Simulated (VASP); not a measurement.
VASP input:

### POSCAR
```
Ba(MgP)2
1
    4.3742800000     0.0000000000     0.0000000000
   -2.1871400000     3.7882380000     0.0000000000
    0.0000000000     0.0000000000     7.6266900000
Ba Mg P
1 2 2
Direct
  0.0000000000   0.0000000000   0.0000000000
  0.6666670000   0.3333330000   0.3781400000
  0.3333330000   0.6666670000   0.6218600000
  0.6666670000   0.3333330000   0.7212500000
  0.3333330000   0.6666670000   0.2787500000
```

**INCAR**
```
SYSTEM = Ba(MgP)2
PREC = Accurate
ENCUT = 400
EDIFF = 1E-6
NELM = 6
ALGO = Normal
LREAL = .FALSE.
LASPH = .TRUE.
ISMEAR = 0
SIGMA = 0.05
GGA = PE
LMAXMIX = 4
LWAVE = .FALSE.
LCHARG = .FALSE.
ISIF = 2
```

File KPOINTS:
```
Automatic mesh
0
Gamma
5 5 3
0 0 0
```

POTCAR, in this order: Ba_sv Mg P (PBE.64 set). Program: vasp_std.

Output

File standard output:
```
 POSCAR found type information on POSCAR BaMgP
 POSCAR found :  3 types and       5 ions
 Reading from existing POTCAR
 Reading from existing POTCAR
 LDA part: xc-table for (Slater+PW92), standard interpolation
 POSCAR, INCAR and KPOINTS ok, starting setup
 WAVECAR not read
 entering main loop
       N       E                     dE             d eps       ncg     rms          rms(c)
DAV:   1     0.990925035369E+02    0.99093E+02   -0.82487E+03   384   0.100E+03
DAV:   2    -0.151374321710E+02   -0.11423E+03   -0.11222E+03   568   0.174E+02
DAV:   3    -0.215613269097E+02   -0.64239E+01   -0.64201E+01   536   0.476E+01
DAV:   4    -0.216718552268E+02   -0.11053E+00   -0.11052E+00   608   0.629E+00
DAV:   5    -0.216753800137E+02   -0.35248E-02   -0.35248E-02   576   0.737E-01    0.635E+00
DAV:   6    -0.204826172843E+02    0.11928E+01   -0.33957E+00   384   0.680E+00

 -----------------------------------------------------------------------------
|                                                                             |
|           W    W    AA    RRRRR   N    N  II  N    N   GGGG   !!!           |
|           W    W   A  A   R    R  NN   N  II  NN   N  G    G  !!!           |
|           W    W  A    A  R    R  N N  N  II  N N  N  G       !!!           |
|           W WW W  AAAAAA  RRRRR   N  N N  II  N  N N  G  GGG   !            |
|           WW  WW  A    A  R   R   N   NN  II  N   NN  G    G                |
|           W    W  A    A  R    R  N    N  II  N    N   GGGG   !!!           |
|                                                                             |
|     The electronic self-consistency was not achieved in the given           |
|     number of steps (NELM). The forces and other quantities evaluated       |
|     might not be reliable so examine the results carefully. If you find     |
|     spurious results, we suggest increasing NELM, if you were close to      |
|     convergence or switching to a different ALGO or adjusting the           |
|     density mixing parameters otherwise.                                    |
|                                                                             |
 -----------------------------------------------------------------------------

   1 F= -.20482617E+02 E0= -.20482617E+02  d E =-.584617E-20
```

File OUTCAR:
```
------------------------ aborting loop EDIFF was not reached (unconverged)  ----------------------------
  FORCE on cell =-STRESS in cart. coord.  units (eV):
  Direction    XX          YY          ZZ          XY          YZ          ZX
  --------------------------------------------------------------------------------------
  Total        3.7009713      3.7009720      3.1356091      0.0000000      0.0000000     -0.0000000
  in kB       46.9187426     46.9187524     39.7514134      0.0000000      0.0000000     -0.0000000
  external PRESSURE =      44.5296361 kB  Pullay stress =       0.0000000 kB
  volume of cell :      126.38
      direct lattice vectors                 reciprocal lattice vectors
     4.374280000  0.000000000  0.000000000     0.228609051  0.131987483  0.000000000
    -2.187140000  3.788238000  0.000000000     0.000000000  0.263974967  0.000000000
     0.000000000  0.000000000  7.626690000     0.000000000  0.000000000  0.131118480
 POSITION                                       TOTAL-FORCE (eV/Angst)
 -----------------------------------------------------------------------------------
      0.00000      0.00000      0.00000        -0.000000      0.000000      0.000000
      2.18714      1.26274      2.88396        -0.000000      0.000000     -0.053878
     -0.00000      2.52549      4.74273        -0.000000      0.000000      0.053878
      2.18714      1.26274      5.50075         0.000000     -0.000000      0.237386
     -0.00000      2.52549      2.12594        -0.000000      0.000000     -0.237386
 -----------------------------------------------------------------------------------
    total drift:                                0.000000      0.000000      0.000000
  FREE ENERGIE OF THE ION-ELECTRON SYSTEM (eV)
  ---------------------------------------------------
  free  energy   TOTEN  =       -20.4826172843 eV

  energy  without entropy=      -20.4826172843  energy(sigma->0) =      -20.48261728
```
(Selected blocks of OUTCAR.)

Task: Read input and log: which fault does this run have?
A) Methfessel-Paxton smearing was used on a material with a gap
B) POTIM is too large for the ionic optimiser
C) NELM is too small, so the electronic loop ends before EDIFF is met
D) ISPIN is misspelt, so the run is not spin-polarised

Result: C, NELM is too small, so the electronic loop ends before EDIFF is met. The run did not converge; its last values are not results. Against the sound run, the energy per atom (σ→0) falls by 0.016 eV/atom; the pressure rises by 4.10 GPa; the largest force goes up by 0.124 eV/Å.

To mend it, set NELM = 100.

The mended run (PBE GGA, plane waves, VASP's PBE PAW potentials (set 64)) converges, and its OSZICAR ends with
```
   1 F= -.20401158E+02 E0= -.20401158E+02  d E =-.162345E-16
```

The structure comes from a computed database's BaMg2P2 entry (P-3m1); how it stands against other phases isn't given here. The cell was not relaxed at this level.
